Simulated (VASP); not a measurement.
## CaTe (relaxed from the rock salt structure, space group Fm-3m): computed properties

These are PBEsol GGA, VASP's PBE PAW potentials (set 64) (plane waves; VASP) values and carry that method's errors.

```json
{
 "space_group": "Fm-3m (225)",
 "cell": "a = b = c = 6.3021 Å, α = β = γ = 90.00°",
 "volume_per_atom": "31.29 Å^3/atom",
 "band gap (over mesh and band path)": "1.35 eV",
 "smallest direct gap (over mesh and band path)": "2.50 eV",
 "band_edge_character": "indirect, Γ to X",
 "density": "4.45 g/cm³"
}
```

```cif
data_Ca4Te4
_chemical_formula_sum 'Ca4 Te4'
_space_group_name_H-M_alt 'Fm-3m'
_space_group_IT_number 225
_space_group_name_Hall '-F 4 2 3'
_cell_length_a 6.30209
_cell_length_b 6.30209
_cell_length_c 6.30209
_cell_angle_alpha 90.000
_cell_angle_beta 90.000
_cell_angle_gamma 90.000
loop_
_atom_site_label
_atom_site_type_symbol
_atom_site_symmetry_multiplicity
_atom_site_Wyckoff_symbol
_atom_site_fract_x
_atom_site_fract_y
_atom_site_fract_z
_atom_site_occupancy
Ca1 Ca 4 a 0.00000 0.00000 0.00000 1
Te1 Te 4 b 0.50000 0.50000 0.50000 1
```
(The calculation used a cell of 2 atoms; values per cell refer to that cell.)

Unless said otherwise, spin-orbit coupling is left out, though it shifts the bands of the heavy elements here.

The structure was generated: CaTe was put into the rock salt type (Fm-3m), which need not be its known phase. It was relaxed first, which changed the volume by -20 %. Symmetry was kept, so distortions that lower it aren't found.
